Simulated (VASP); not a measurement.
# LiCoI3 (P4/mmm) in VASP: a series of runs

One crystal, LiCoI3, is run at these levels: PBEsol+U; tasks: single point.

All numbers are computed with VASP 6.6.1; they aren't measurements. Logs are shortened: lines on timing, memory, paths and dates and some standing lists are left out, and cuts for length are marked.

## Step 1: Starting point

Symmetry: P4/mmm, No. 123, tetragonal system. The conventional cell has a = 4.138 Å, b = 4.138 Å, c = 4.650 Å, α = 90.00°, β = 90.00°, γ = 90.00°. Around Li (site symmetry 4/mmm) lie 12 I at 2.93 to 3.11 Å. Around Co (site symmetry 4/mmm) lie 6 I at 2.07 to 2.33 Å. Around I (site symmetry 4/mmm) lie 2 Co at 2.33 Å. I (site symmetry mmm) is surrounded by 2 Co at 2.07 Å.

The cell comes from a database or a generator and needn't be the stable form of this composition.

## Step 2: Single point, PBEsol+U, collinear spin, typed start

INCAR

```
PREC = Accurate
ENCUT = 520
EDIFF = 1E-6
ISMEAR = -1
SIGMA = 0.02
LREAL = False
LASPH = True
NELM = 150
ALGO = Normal
ISIF = 2
LWAVE = False
LCHARG = False
ISPIN = 2
MAGMOM = 0 3 0 0 0
LORBIT = 11
LMAXMIX = 4
LDAU = True
LDAUTYPE = 2
LDAUL = -1 2 -1
LDAUU = 0 1.75 0
LDAUJ = 0 0 0
LDAUPRINT = 1
GGA = PS
NBANDS = 28
```

KPOINTS

```
regular mesh
0
Gamma
  4 4 4
```

POSCAR

```
LiCoI3
1.0
    4.1378950000      0.0000000000      0.0000000000
    0.0000000000      4.1378950000      0.0000000000
    0.0000000000      0.0000000000      4.6504070000
Li Co I
1 1 3
Direct
    0.5000000000      0.5000000000      0.5000000000
    0.0000000000      0.0000000000      0.0000000000
    0.0000000000      0.0000000000      0.5000000000
    0.0000000000      0.5000000000      0.0000000000
    0.5000000000      0.0000000000      0.0000000000
```

Potentials or basis: VASP PAW PBE potentials, release 64 (Li_sv, Co, I).

On the command line:

```bash
$ cat potpaw_PBE.64/Li_sv/POTCAR potpaw_PBE.64/Co/POTCAR potpaw_PBE.64/I/POTCAR > POTCAR
$ mpirun -np 1 vasp_std > vasp.out
```

OUTCAR:

```text
PREC = Accurate
   ENCUT = 520
   EDIFF = 1E-6
   ISMEAR = -1
   LREAL = False
   LASPH = True
   NELM = 150
   ISIF = 2
   ISPIN = 2
   LORBIT = 11
   GGA = PS

 ion  position               nearest neighbor table
   1  0.500  0.500  0.500-   3 2.93   3 2.93   3 2.93   3 2.93
   2  0.000  0.000  0.000-   4 2.07   5 2.07   4 2.07   5 2.07   3 2.33   3 2.33
   3  0.000  0.000  0.500-   2 2.33   2 2.33   1 2.93   1 2.93   1 2.93   1 2.93   5 3.11   5 3.11
                             4 3.11   4 3.11   4 3.11   5 3.11   5 3.11   4 3.11
   4  0.000  0.500  0.000-   2 2.07   2 2.07   5 2.93   5 2.93   5 2.93   5 2.93   3 3.11   3 3.11
                             3 3.11   3 3.11
   5  0.500  0.000  0.000-   2 2.07   2 2.07   4 2.93   4 2.93   4 2.93   4 2.93   3 3.11   3 3.11
                             3 3.11   3 3.11

  LATTYP: Found a simple tetragonal cell.
 ALAT       =     4.1378950000
 C/A-ratio  =     1.1238581453

  Lattice vectors:

 A1 = (   4.1378950000,   0.0000000000,   0.0000000000)
 A2 = (   0.0000000000,   4.1378950000,   0.0000000000)
 A3 = (   0.0000000000,   0.0000000000,   4.6504070000)

Analysis of symmetry for initial positions (statically):
=====================================================================
 Subroutine PRICEL returns:
 Original cell was already a primitive cell.

 Routine SETGRP: Setting up the symmetry group for a
 simple tetragonal supercell.

 Subroutine GETGRP returns: Found 16 space group operations
 (whereof 16 operations were pure point group operations)
 out of a pool of 16 trial point group operations.

The static configuration has the point symmetry D_4h.

Analysis of symmetry for dynamics (positions and initial velocities):
=====================================================================
 Subroutine PRICEL returns:
 Original cell was already a primitive cell.

 Routine SETGRP: Setting up the symmetry group for a
 simple tetragonal supercell.

 Subroutine GETGRP returns: Found 16 space group operations
 (whereof 16 operations were pure point group operations)
 out of a pool of 16 trial point group operations.

The dynamic configuration has the point symmetry D_4h.

Analysis of structural, dynamic, and magnetic symmetry:
=====================================================================
 Subroutine PRICEL returns:
 Original cell was already a primitive cell.

 Routine SETGRP: Setting up the symmetry group for a
 simple tetragonal supercell.

 Subroutine GETGRP returns: Found 16 space group operations
 (whereof 16 operations were pure point group operations)
 out of a pool of 16 trial point group operations.

The overall configuration has the point symmetry D_4h.

 Subroutine INISYM returns: Found 16 space group operations
 (whereof 16 operations are pure point group operations),
 and found     1 'primitive' translations

----------------------------------------------------------------------------------------

                                     Primitive cell

  volume of cell :      79.6251

  direct lattice vectors                    reciprocal lattice vectors
     4.137895000  0.000000000  0.000000000     0.241668771  0.000000000  0.000000000
     0.000000000  4.137895000  0.000000000     0.000000000  0.241668771  0.000000000
     0.000000000  0.000000000  4.650407000     0.000000000  0.000000000  0.215034942

  length of vectors
     4.137895000  4.137895000  4.650407000     0.241668771  0.241668771  0.215034942

  position of ions in fractional coordinates (direct lattice)
     0.500000000  0.500000000  0.500000000
[... 95 lines left out ...]
   IMIX   =      4    mixing-type and parameters
     AMIX     =   0.40;   BMIX     =  1.00
     AMIX_MAG =   1.60;   BMIX_MAG =  1.00
  volume/ion in A,a.u.               =      15.93       107.47
  Fermi-wavevector in a.u.,A,eV,Ry     =   1.220570  2.306544 20.269853  1.489792
  Thomas-Fermi vector in A             =   2.355783
   LORBIT       =     11    0 simple, 1 ext, 2 COOP (PROOUT), +10 PAW based schemes
 LDA+U is selected, type is set to LDAUTYPE =  2
   angular momentum for each species LDAUL =    -1    2   -1
   U (eV)           for each species LDAUU =   0.0  1.8  0.0
   J (eV)           for each species LDAUJ =   0.0  0.0  0.0
   GGA     = PS    functional components
   LHFCALC =     F    Hartree Fock is set to
   AEXX    =    0.0000 exact exchange contribution
   IVDW    =     0    specifies the selected vdW correction
   LEPSILON=     F    determine dielectric tensor
   LRPA    =     F    only Hartree local field effects (RPA)
 spin polarized calculation
  energy-cutoff  :      520.00
  volume of cell :       79.63
 maximum number of plane-waves:      2168
 NGX is ok and might be reduce to    32
   NGX = 15   NGY = 15   NGZ = 17

 number of electron      32.9999996 magnetization       0.0094185

atom =   2  type =  2  l = 2

 onsite density matrix

spin component  1

  0.9222 -0.0000  0.0000 -0.0000 -0.0000
 -0.0000  0.9100 -0.0000 -0.0000 -0.0000
  0.0000 -0.0000  0.7526  0.0000  0.0000
 -0.0000 -0.0000  0.0000  0.9100  0.0000
 -0.0000 -0.0000  0.0000  0.0000  0.8178

spin component  2

  0.9223 -0.0000 -0.0000 -0.0000 -0.0000
 -0.0000  0.9100 -0.0000  0.0000 -0.0000
 -0.0000 -0.0000  0.7526  0.0000  0.0000
 -0.0000  0.0000  0.0000  0.9100  0.0000
 -0.0000 -0.0000  0.0000  0.0000  0.8178

 occupancies and eigenvectors

  o =  0.7526  v =  0.0000  0.0000  1.0000 -0.0000  0.0000  0.0000  0.0000  0.0000  0.0000  0.0000      0.0000  0.0000  0.0000  0.0000  0.0000  0.0000  0.0000  0.0000  0.0000  0.0000
  o =  0.7526  v =  0.0000  0.0000  0.0000  0.0000  0.0000  0.0000 -0.0000 -1.0000 -0.0000  0.0000      0.0000  0.0000  0.0000  0.0000  0.0000  0.0000  0.0000  0.0000  0.0000  0.0000
  o =  0.8178  v =  0.0000  0.0000  0.0000  0.0000  0.0000  0.0000 -0.0000 -0.0000  0.0000 -1.0000      0.0000  0.0000  0.0000  0.0000  0.0000  0.0000  0.0000  0.0000  0.0000  0.0000
  o =  0.8178  v =  0.0000 -0.0000  0.0000  0.0000 -1.0000  0.0000  0.0000  0.0000  0.0000  0.0000      0.0000  0.0000  0.0000  0.0000  0.0000  0.0000  0.0000  0.0000  0.0000  0.0000
  o =  0.9100  v =  0.0000  0.8040 -0.0000  0.5947 -0.0000  0.0000  0.0000  0.0000  0.0000  0.0000      0.0000  0.0000  0.0000  0.0000  0.0000  0.0000  0.0000  0.0000  0.0000  0.0000
  o =  0.9100  v =  0.0000  0.5947 -0.0000 -0.8040 -0.0000  0.0000  0.0000  0.0000  0.0000  0.0000      0.0000  0.0000  0.0000  0.0000  0.0000  0.0000  0.0000  0.0000  0.0000  0.0000
  o =  0.9100  v =  0.0000  0.0000  0.0000  0.0000  0.0000  0.0000 -0.7117  0.0000 -0.7025  0.0000      0.0000  0.0000  0.0000  0.0000  0.0000  0.0000  0.0000  0.0000  0.0000  0.0000
  o =  0.9100  v =  0.0000  0.0000  0.0000  0.0000  0.0000  0.0000  0.7025 -0.0000 -0.7117 -0.0000      0.0000  0.0000  0.0000  0.0000  0.0000  0.0000  0.0000  0.0000  0.0000  0.0000
  o =  0.9222  v =  1.0000  0.0000  0.0000  0.0000  0.0000  0.0000  0.0000  0.0000  0.0000  0.0000      0.0000  0.0000  0.0000  0.0000  0.0000  0.0000  0.0000  0.0000  0.0000  0.0000
  o =  0.9223  v =  0.0000  0.0000  0.0000  0.0000  0.0000  1.0000  0.0000  0.0000  0.0000  0.0000      0.0000  0.0000  0.0000  0.0000  0.0000  0.0000  0.0000  0.0000  0.0000  0.0000

 number of electron      32.9999996 magnetization      -0.0004455

 Free energy of the ion-electron system (eV)
  ---------------------------------------------------
  ext. energy  EPLUGINS =         0.00000000
  ---------------------------------------------------
  free energy    TOTEN  =        -3.56163139 eV

  energy without entropy =       -3.55794053  energy(sigma->0) =       -3.55978596

 E-fermi :  12.4453     XC(G=0): -11.5261

 val. band max:       12.4348914578   @ k =   0.5000   0.2500   0.2500
 cond. band min:      12.5361128693   @ k =   0.5000   0.2500   0.5000
 fundamental gap:      0.1012214115
 Fermi energy:        12.4453351224

 spin component 1

 k-point     1 :       0.0000    0.0000    0.0000
  band No.  band energies     occupation
      1     -34.2236      1.00000
      2      -6.1741      1.00000
      3      -1.6450      1.00000
      4      -1.2251      1.00000
      5       3.3185      1.00000
      6       4.0912      1.00000
[... 547 lines left out ...]
     27      21.2731      0.00000
     28      22.0098      0.00000
 Fermi energy:        12.4453351224

 spin component 2

 k-point     1 :       0.0000    0.0000    0.0000
  band No.  band energies     occupation
      1     -34.2237      1.00000
      2      -6.1742      1.00000
      3      -1.6450      1.00000
      4      -1.2252      1.00000
      5       3.3185      1.00000
      6       4.0911      1.00000
[... 547 lines left out ...]
     27      21.2730      0.00000
     28      22.0098      0.00000

------------------------ aborting loop because EDIFF is reached ----------------------------------------

  FORCE on cell =-STRESS in cart. coord.  units (eV):
  Direction    XX          YY          ZZ          XY          YZ          ZX
  --------------------------------------------------------------------------------------
  -------------------------------------------------------------------------------------
  Total       52.3627790     52.3627790     29.8995643      0.0000000      0.0000000      0.0000000
  in kB     1053.6184663   1053.6184663    601.6245455      0.0000000      0.0000000      0.0000000
  external PRESSURE =     902.9538260 kB  Pullay stress =       0.0000000 kB

 VOLUME and BASIS-vectors are now :
 -----------------------------------------------------------------------------
  energy-cutoff  :      520.00
  volume of cell :       79.63
      direct lattice vectors                 reciprocal lattice vectors
     4.137895000  0.000000000  0.000000000     0.241668771  0.000000000  0.000000000
     0.000000000  4.137895000  0.000000000     0.000000000  0.241668771  0.000000000
     0.000000000  0.000000000  4.650407000     0.000000000  0.000000000  0.215034942

 POSITION                                       TOTAL-FORCE (eV/Angst)
 -----------------------------------------------------------------------------------
      2.06895      2.06895      2.32520         0.000000      0.000000      0.000000
      0.00000      0.00000      0.00000         0.000000      0.000000      0.000000
      0.00000      0.00000      2.32520         0.000000      0.000000      0.000000
      0.00000      2.06895      0.00000         0.000000      0.000000      0.000000
      2.06895      0.00000      0.00000         0.000000      0.000000      0.000000
 -----------------------------------------------------------------------------------
    total drift:                                0.000000      0.000000     -0.000000

  FREE ENERGIE OF THE ION-ELECTRON SYSTEM (eV)
  ---------------------------------------------------
  free  energy   TOTEN  =        -3.5616313876 eV

  energy  without entropy=       -3.5579405319  energy(sigma->0) =       -3.55978596

 total charge

# of ion       s       p       d       tot
------------------------------------------
    1        2.015   0.054   0.000   2.069
    2        0.654   1.004   8.550  10.208
    3        1.551   2.818   0.145   4.515
    4        1.565   2.918   0.249   4.732
    5        1.565   2.918   0.249   4.732
--------------------------------------------------
tot          7.349   9.712   9.194  26.256

 magnetization (x)

# of ion       s       p       d       tot
------------------------------------------
    1       -0.000  -0.000   0.000  -0.000
    2        0.000   0.000  -0.000  -0.000
    3        0.000   0.000  -0.000   0.000
    4       -0.000  -0.000  -0.000  -0.000
    5       -0.000  -0.000  -0.000  -0.000
--------------------------------------------------
tot         -0.000  -0.000  -0.000  -0.000
```

Wall time 38 s (1 thread of Intel Xeon 6975P-C (Granite Rapids), shared host); peak memory 0.25 GiB.

Results:

| Property | Result |
| --- | --- |
| Free energy | -3.5616 eV |
| Band gap on the k mesh | none (metal or under the smearing width) |
| Net moment | 0.00 μB per cell |
| Valence electrons inside the program's atomic spheres | Li 2.07; Co 10.21; I 4.51, 4.73 |

Eigenvalues of the final occupation matrices:
```
    site  spin  trace               eigenvalues
site 2 d     1   4.31  0.75 0.82 0.91 0.91 0.92
site 2 d     2   4.31  0.75 0.82 0.91 0.91 0.92
```

Caveat: the k mesh is coarse (spacing up to 0.38 Å⁻¹), so the values aren't converged; the cutoff is under 1.25 times the usual one of these potentials, so pressure, stress and relaxed cells hold a basis-set (Pulay) error; the starting moments collapsed, and a magnetic state may lie lower; the pressure on the cell as given is tens of GPa; the PAW data sets were made with another functional, which shifts forces and pressure a little.

## Step 3: Single point, PBEsol+U, collinear spin, typed start

INCAR

```
SYSTEM = LiCoI3
PREC     = Accurate       ! precision mode
ENCUT    = 520            ! plane-wave cutoff, eV
EDIFF    = 1E-7           ! SCF threshold, eV
ISMEAR   = -1             ! smearing method
SIGMA    = 0.02           ! smearing width, eV
LREAL    = .False.        ! projectors in reciprocal space
LASPH    = .True.         ! aspherical terms in the spheres
NELM     = 150            ! most SCF steps
ALGO     = Normal         ! electronic algorithm
ISIF     = 2              ! what is computed and relaxed
LWAVE    = .False.        ! write WAVECAR
LCHARG   = .True.         ! write CHGCAR
ISPIN    = 2              ! spin polarisation
MAGMOM   = 0 0.9 0 0 0    ! initial moments
LORBIT   = 11             ! projections on sites
NUPDOWN  = 0.9            ! fixed moment
LMAXMIX  = 4              ! l up to which the mixer works
LDAU     = .True.         ! DFT+U
LDAUTYPE = 2            
LDAUL    = -1 2 -1        ! shell
LDAUU    = 0 1.75 0       ! U, eV
LDAUJ    = 0 0 0        
LDAUPRINT= 1            
GGA      = PS             ! functional
LELF     = .True.         ! ELF
LVHAR    = .True.       
NBANDS   = 28             ! bands
```

KPOINTS

```
Automatic mesh
0
Gamma
  9 9 8
  0 0 0
```

POSCAR is that of step 2.

Potentials or basis: VASP PAW PBE potentials, release 64 (Li_sv, Co, I).

On the command line:

```bash
$ cat potpaw_PBE.64/Li_sv/POTCAR potpaw_PBE.64/Co/POTCAR potpaw_PBE.64/I/POTCAR > POTCAR
$ mpirun -np 1 vasp_std > vasp.out
```

OUTCAR:

```text
SYSTEM = LiCoI3
   PREC = Accurate
   ENCUT = 520
   EDIFF = 1E-7
   ISMEAR = -1
   LREAL = .False.
   LASPH = .True.
   NELM = 150
   ISIF = 2
   ISPIN = 2
   LORBIT = 11
   NUPDOWN = 0.9
   GGA = PS

 ion  position               nearest neighbor table
   1  0.500  0.500  0.500-   3 2.93   3 2.93   3 2.93   3 2.93
   2  0.000  0.000  0.000-   4 2.07   5 2.07   4 2.07   5 2.07   3 2.33   3 2.33
   3  0.000  0.000  0.500-   2 2.33   2 2.33   1 2.93   1 2.93   1 2.93   1 2.93   5 3.11   5 3.11
                             4 3.11   4 3.11   4 3.11   5 3.11   5 3.11   4 3.11
   4  0.000  0.500  0.000-   2 2.07   2 2.07   5 2.93   5 2.93   5 2.93   5 2.93   3 3.11   3 3.11
                             3 3.11   3 3.11
[... 1768 lines left out ...]
 -----------------------------------------------------------------------------------
      2.06895      2.06895      2.32520         0.000000      0.000000      0.000000
      0.00000      0.00000      0.00000         0.000000      0.000000      0.000000
      0.00000      0.00000      2.32520         0.000000      0.000000      0.000000
      0.00000      2.06895      0.00000         0.000000      0.000000      0.000000
      2.06895      0.00000      0.00000         0.000000      0.000000      0.000000
 -----------------------------------------------------------------------------------
    total drift:                                0.000000      0.000000     -0.000000

  FREE ENERGIE OF THE ION-ELECTRON SYSTEM (eV)
  ---------------------------------------------------
  free  energy   TOTEN  =        -3.2454323884 eV

  energy  without entropy=       -3.2422669143  energy(sigma->0) =       -3.24384965

 total charge

# of ion       s       p       d       tot
------------------------------------------
    1        2.017   0.054   0.000   2.071
    2        0.648   1.018   8.539  10.205
    3        1.551   2.823   0.152   4.525
    4        1.563   2.908   0.247   4.718
    5        1.563   2.908   0.247   4.718
--------------------------------------------------
tot          7.343   9.712   9.184  26.238

 magnetization (x)

# of ion       s       p       d       tot
------------------------------------------
    1        0.007   0.007   0.000   0.014
    2        0.035   0.036   0.272   0.342
    3        0.004   0.065   0.016   0.084
    4        0.008   0.076   0.029   0.113
    5        0.008   0.076   0.029   0.113
--------------------------------------------------
tot          0.061   0.261   0.345   0.667
```

OSZICAR:

```text
N       E                     dE             d eps       ncg     rms          rms(c)
DAV:   1     0.254695376846E+03    0.25470E+03   -0.13204E+04  8408   0.114E+03
DAV:   2     0.222595221794E+02   -0.23244E+03   -0.21524E+03  8912   0.280E+02
DAV:   3    -0.231768405748E+01   -0.24577E+02   -0.23720E+02 12280   0.920E+01
DAV:   4    -0.345193759406E+01   -0.11343E+01   -0.11083E+01 13220   0.163E+01
DAV:   5    -0.348327586443E+01   -0.31338E-01   -0.31310E-01 11128   0.232E+00    0.363E+01
DAV:   6    -0.349172920551E+01   -0.84533E-02   -0.13919E+00 11208   0.230E+01    0.217E+01
DAV:   7    -0.533567138951E+01   -0.18439E+01   -0.95437E+00  9444   0.632E+01    0.159E+01
DAV:   8    -0.320534259028E+01    0.21303E+01   -0.54624E+00 10304   0.549E+01    0.274E+00
DAV:   9    -0.324519909118E+01   -0.39857E-01   -0.40771E-01 10312   0.326E+00    0.141E+00
DAV:  10    -0.324623258650E+01   -0.10335E-02   -0.81332E-03 11516   0.573E-01    0.134E+00
DAV:  11    -0.324586998908E+01    0.36260E-03   -0.66713E-04 12032   0.238E-01    0.780E-01
DAV:  12    -0.324542678769E+01    0.44320E-03   -0.14314E-03 11908   0.574E-01    0.326E-01
DAV:  13    -0.324544300276E+01   -0.16215E-04   -0.24089E-04 11352   0.905E-02    0.214E-01
DAV:  14    -0.324543445618E+01    0.85466E-05   -0.22263E-05 12480   0.491E-02    0.805E-02
DAV:  15    -0.324543303209E+01    0.14241E-05   -0.14247E-05 12636   0.409E-02    0.192E-02
DAV:  16    -0.324543248490E+01    0.54719E-06   -0.18866E-06 10184   0.104E-02    0.328E-03
DAV:  17    -0.324543238838E+01    0.96517E-07   -0.83904E-08  5852   0.267E-03
   1 F= -.32454324E+01 E0= -.32438497E+01  d E =-.316547E-02  mag=     0.9000
```

Wall time 2.2 min (1 thread of Intel Xeon 6975P-C (Granite Rapids), shared host); peak memory 0.39 GiB.

What came out:

```yaml
Free_energy: -3.2454 eV
Net_moment: 0.90 μB per cell
Site_moments: Li +0.01; Co +0.34; I +0.08, +0.11 μB
Valence_electrons_inside_the_program's_atomic_spheres: Li 2.07; Co 10.21; I 4.53, 4.72
```

Eigenvalues of the final occupation matrices:
| site | spin | trace | eigenvalues |
| --- | --- | --- | --- |
| site 2 d | 1 | 4.44 | 0.82 0.85 0.92 0.92 0.93 |
| site 2 d | 2 | 4.17 | 0.71 0.74 0.90 0.90 0.93 |

Caveat: the cutoff is under 1.25 times the usual one of these potentials, so pressure, stress and relaxed cells hold a basis-set (Pulay) error; the pressure on the cell as given is tens of GPa; the PAW data sets were made with another functional, which shifts forces and pressure a little; the total moment is fixed, so each spin has its own Fermi level. The state reached can hang on the start; a lower one may exist.
